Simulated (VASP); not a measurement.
Level of theory: PBE GGA, VASP's PBE PAW potentials (set 64) (plane waves; VASP).

A VASP calculation is set up with these files.

File KPOINTS:
```
Automatic mesh
0
Gamma
8 8 8
0 0 0
```

File POSCAR:
```
GaFe3
1.0
  0.0000000000   2.8915950000   2.8915950000
  2.8915950000   0.0000000000   2.8915950000
  2.8915950000   2.8915950000   0.0000000000
Ga Fe
1 3
Cart
  0.0000000000   0.0000000000   0.0000000000
  2.8915950000   2.8915950000   2.8915950000
  4.3373925000   4.3373925000   4.3373925000
  1.4457975000   1.4457975000   1.4457975000
```

INCAR:
```
LASPH = .TRUE.   # aspherical one-centre terms
LORBIT = 10
LREAL = .FALSE.   # projection in real space or not
EDIFF = 1E-6   # SCF stop (eV)
ENCUT = 520
SYSTEM = GaFe3
PREC = Accurate
NELM = 100
SIGMA = 0.1   # width (eV)
LCHARG = .FALSE.
ISPIN = 2   # spin-polarised
LMAXMIX = 4   # l cut-off of mixed one-centre charges
ISMEAR = 1
ALGO = Normal
LWAVE = .FALSE.
GGA = PE
ISIF = 2
```

POTCAR, in this order: Ga_d Fe_sv (PBE.64 set). Program: vasp_std. The INCAR's line for the spin-polarised start is left out here.

The run wrote:

File OSZICAR:
```
       N       E                     dE             d eps       ncg     rms          rms(c)
DAV:   1     0.120000834744E+04    0.12000E+04   -0.34903E+04  5110   0.289E+03
DAV:   2     0.101648311645E+03   -0.10984E+04   -0.10753E+04  4524   0.919E+02
DAV:   3    -0.245673160338E+02   -0.12622E+03   -0.11890E+03  5058   0.340E+02
DAV:   4    -0.314378404399E+02   -0.68705E+01   -0.66480E+01  5608   0.982E+01
DAV:   5    -0.317120071799E+02   -0.27417E+00   -0.27381E+00  6137   0.194E+01    0.199E+01
DAV:   6    -0.301537659325E+02    0.15582E+01   -0.42215E+01  5463   0.817E+01    0.263E+01
DAV:   7    -0.290568139604E+02    0.10970E+01   -0.98498E+00  5209   0.510E+01    0.175E+01
DAV:   8    -0.285913649533E+02    0.46545E+00   -0.56848E+00  5408   0.316E+01    0.925E+00
DAV:   9    -0.283049164147E+02    0.28645E+00   -0.79164E-01  5838   0.127E+01    0.286E+00
DAV:  10    -0.283080287593E+02   -0.31123E-02   -0.13094E-01  6468   0.346E+00    0.115E+00
DAV:  11    -0.283061394275E+02    0.18893E-02   -0.15382E-02  5757   0.129E+00    0.514E-01
DAV:  12    -0.283067059674E+02   -0.56654E-03   -0.97957E-04  5665   0.381E-01    0.249E-01
DAV:  13    -0.283067306570E+02   -0.24690E-04   -0.42345E-04  6863   0.281E-01    0.610E-02
DAV:  14    -0.283067432757E+02   -0.12619E-04   -0.74157E-05  5810   0.931E-02    0.316E-02
DAV:  15    -0.283067414205E+02    0.18551E-05   -0.85018E-06  4434   0.322E-02    0.146E-02
DAV:  16    -0.283067411528E+02    0.26772E-06   -0.19034E-06  3392   0.162E-02
   1 F= -.28306741E+02 E0= -.28306963E+02  d E =0.665777E-03  mag=     6.1806
```

**OUTCAR**
```
------------------------ aborting loop because EDIFF is reached ----------------------------------------
  FORCE on cell =-STRESS in cart. coord.  units (eV):
  Direction    XX          YY          ZZ          XY          YZ          ZX
  --------------------------------------------------------------------------------------
  Total       -1.3920416     -1.3920416     -1.3920416      0.0000000      0.0000000      0.0000000
  in kB      -46.1233051    -46.1233051    -46.1233051      0.0000000      0.0000000      0.0000000
  external PRESSURE =     -46.1233051 kB  Pullay stress =       0.0000000 kB
  volume of cell :       48.36
      direct lattice vectors                 reciprocal lattice vectors
     0.000000000  2.891595000  2.891595000    -0.172914948  0.172914948  0.172914948
     2.891595000  0.000000000  2.891595000     0.172914948 -0.172914948  0.172914948
     2.891595000  2.891595000  0.000000000     0.172914948  0.172914948 -0.172914948
 POSITION                                       TOTAL-FORCE (eV/Angst)
 -----------------------------------------------------------------------------------
      0.00000      0.00000      0.00000         0.000000      0.000000      0.000000
      2.89160      2.89160      2.89160         0.000000      0.000000      0.000000
      4.33739      4.33739      4.33739         0.000000      0.000000     -0.000000
      1.44580      1.44580      1.44580        -0.000000     -0.000000      0.000000
 -----------------------------------------------------------------------------------
    total drift:                                0.000000     -0.000000      0.000000
  FREE ENERGIE OF THE ION-ELECTRON SYSTEM (eV)
  ---------------------------------------------------
  free  energy   TOTEN  =       -28.3067411528 eV

  energy  without entropy=      -28.3074069293  energy(sigma->0) =      -28.30696308

 total charge

# of ion       s       p       d       tot
------------------------------------------
    1        0.867   0.925  10.033  11.824
    2        2.176   6.020   5.531  13.727
    3        2.156   6.020   5.585  13.760
    4        2.156   6.020   5.585  13.760
--------------------------------------------------
tot          7.353  18.985  26.734  53.072

 magnetization (x)

# of ion       s       p       d       tot
------------------------------------------
    1       -0.012  -0.096  -0.001  -0.109
    2       -0.001  -0.005   2.369   2.364
    3        0.001  -0.004   1.954   1.951
    4        0.001  -0.004   1.954   1.951
--------------------------------------------------
tot         -0.011  -0.109   6.276   6.157
```
(Selected blocks of OUTCAR.)

The run has a spin-polarised start.

The structure comes from a computed database's GaFe3 entry (Fm-3m); how it stands against other phases isn't given here. The cell was not relaxed at this level. The run is one of a series of settings (ENCUT = 520, POTCAR Ga_d Fe_sv (PBE.64 set) against the base run), some of them coarse on purpose.
